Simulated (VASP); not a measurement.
Runs of VASP 6.6.1 on TiSeS. The cell holds a slab with vacuum, 3 atoms: a = 3.694 Å, b = 3.694 Å, c = 32.000 Å, α = 90.00°, β = 90.00°, γ = 120.00°. The cell was built by a generator and needn't be a form met in nature.

```csv
cell,k mesh,gap on the mesh (eV),largest force (eV/Å)
"P3m1, 126.06 Å³/atom",6 × 6 × 1,none,2.16
"P3m1, 108.07 Å³/atom",6 × 6 × 1,none,0.01
"P3m1, 108.49 Å³/atom",15 × 15 × 1,none,(a)
"P3m1, 108.07 Å³/atom",15 × 15 × 1,none,0.01
```

Alike in all rows: task single point; level PBE+D3(BJ); potentials or basis VASP PAW PBE potentials, release 64 (Ti_sv, S, Se); no spin polarisation; cutoff (eV) 520; smearing gaussian 0.1 eV.

**Question.** Estimate the missing entries.

**Answer.** (a) 0.02.

A k mesh can miss the band edges, and the runs leave out spin-orbit coupling on Se.

A gap of «none» marks a metal or a gap under the smearing width.

Timing: 4 timed runs behind this (PBE+D3(BJ) single point; inputs of 3 atoms) took 1.9 to 8.6 min of wall time each, on one MPI rank of Intel Xeon Platinum 8259CL (Skylake/Cascade Lake). The hosts were shared with other jobs, which can slow a run.
